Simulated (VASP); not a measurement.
VASP runs on TiSe (a trial cell in the wurtzite structure, space group P6_3mc) share one base input (PBE GGA, plane waves, VASP's PBE PAW potentials (set 64)) and change the settings named in each case. All runs are without spin polarisation, so magnetic states, which the Ti d electrons may favour, were not tried.

File KPOINTS:
```
Automatic mesh
0
Gamma
6 6 3
0 0 0
```

**POSCAR**
```
TiSe
1
    4.3158850000     0.0000000000     0.0000000000
   -2.1579420000     3.7376660000     0.0000000000
    0.0000000000     0.0000000000     7.0684230000
Ti Se
2 2
Direct
  0.6666670000   0.3333330000   0.0000000000
  0.3333330000   0.6666670000   0.5000000000
  0.6666670000   0.3333330000   0.6252000000
  0.3333330000   0.6666670000   0.1252000000
```

INCAR:
```
ENCUT = 400   ! plane-wave cut-off (eV)
ALGO = Normal
GGA = PE   ! PBE
SYSTEM = TiSe
ISIF = 2   ! forces and stress, cell fixed
SIGMA = 0.05
LMAXMIX = 4   ! l cut-off of mixed one-centre charges
LWAVE = F
LREAL = F   ! projection in real space or not
LASPH = T   ! aspherical one-centre terms
NELM = 100
PREC = Accurate
EDIFF = 1E-6   ! SCF stop (eV)
ISMEAR = 0   ! Gaussian
LCHARG = F
```

POTCAR, in this order: Ti_sv Se (PBE.64 set). Program: vasp_std.

```
change                                                                              E(σ→0) (eV/atom)  pressure (GPa)  largest force (eV/Å)  −TS (eV)
----------------------------------------------------------------------------------  ----------------  --------------  --------------------  --------
base run                                                                                     -6.0727           -8.51                 0.255   -0.0162
LDAU = .TRUE., LDAUJ = 0 0, LDAUL = 2 -1, LDAUTYPE = 2, LDAUU = 1.0 0                        -5.6893           -8.28                 0.254   -0.0156
LDAU = .TRUE., LDAUJ = 0 0, LDAUL = 2 -1, LDAUTYPE = 2, LDAUU = 2.0 0                        -5.3158             [?]                   [?]   -0.0102
LDAU = .TRUE., LDAUJ = 0 0, LDAUL = 2 -1, LDAUTYPE = 2, LDAUU = 3.0 0                        -4.9530           -7.58                 0.203   -0.0105
LDAU = .TRUE., LDAUJ = 0 0, LDAUL = 2 -1, LDAUTYPE = 2, LDAUU = 4.0 0                        -4.6046           -6.84                 0.124   -0.0109
LDAU = .TRUE., LDAUJ = 0 0, LDAUL = 2 -1, LDAUTYPE = 2, LDAUU = 5.0 0                        -4.2762           -5.21                 0.040   -0.0116
LDAU = .TRUE., LDAUJ = 0 0, LDAUL = 2 -1, LDAUTYPE = 2, LDAUU = 6.0 0                        -3.9304           -6.16                 0.261   -0.0076
LDAU = .TRUE., LDAUJ = 0 0, LDAUL = 2 -1, LDAUTYPE = 2, LDAUU = 8.0 0                        -3.2899           -5.48                 0.257   -0.0070
LDAU = .TRUE., LDAUJ = 0 0, LDAUL = 2 -1, LDAUTYPE = 2, LDAUU = 5.0 0, LMAXMIX = 2           -4.2762           -4.92                 0.041   -0.0116
```

Question: Complete the blanks.

Answer: 
- LDAU = .TRUE., LDAUJ = 0 0, LDAUL = 2 -1, LDAUTYPE = 2, LDAUU = 2.0 0, pressure (GPa): -8.00
- LDAU = .TRUE., LDAUJ = 0 0, LDAUL = 2 -1, LDAUTYPE = 2, LDAUU = 2.0 0, largest force (eV/Å): 0.231

Energies of different potentials or functionals have different zeros. LMAXMIX only steers the charge mixing: the two runs at U = 5 eV agree in energy, and their difference in pressure is left over from incomplete self-consistency, not a physical effect. Between U = 5 and 6 eV the runs switch to another electronic solution: force and pressure jump, and the energy rises faster with U than before, which the lowest state can't do. The run at 6 eV thus ended in a higher state, and the jump isn't a trend with U.

Left out are runs that ran out of time, are held back, or changed the cell or the kind of run, fixed moments of cells without a moment, rows past the twelfth, gaps on odd meshes, pressures of charged cells and columns that move by less than the noise.

The structure was generated: TiSe was put into the wurtzite type (P6_3mc), which need not be its known phase. The cell was not relaxed at this level, forces remain on its atoms.
